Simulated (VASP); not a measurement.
Energy against volume of NbN (rock salt). Method: optB88-vdW, VASP's PBE PAW potentials (set 64) (plane waves; VASP 6.6.1). Run with 520 eV cut-off, 14×14×14 Γ-centred mesh, first-order Methfessel-Paxton smearing of 0.10 eV, potentials Nb_sv N.

```json
[
 {"V (Å³/atom)": "10.499", "E (eV/atom)": "-8.18103"},
 {"V (Å³/atom)": "10.824", "E (eV/atom)": "-8.19156"},
 {"V (Å³/atom)": "11.148", "E (eV/atom)": "-8.18323"},
 {"V (Å³/atom)": "11.473", "E (eV/atom)": "-8.15885"}
]
```

### Question
Fit these four points and predict the energy of the run at 10.174 Å³/atom.

### Answer
A cubic in V^(−2/3), the third-order Birch-Murnaghan form, passes through the four points with V0 = 10.83 Å³/atom and B0 = 309 GPa, and gives -8.1482 eV/atom there. The run gave -8.1483 eV/atom, -0.1 meV/atom from the fit; all five points give B0 = 308 GPa.

The compound is NbN in the rock salt structure, the cubic δ form, which competes with hexagonal ones. It was relaxed first.
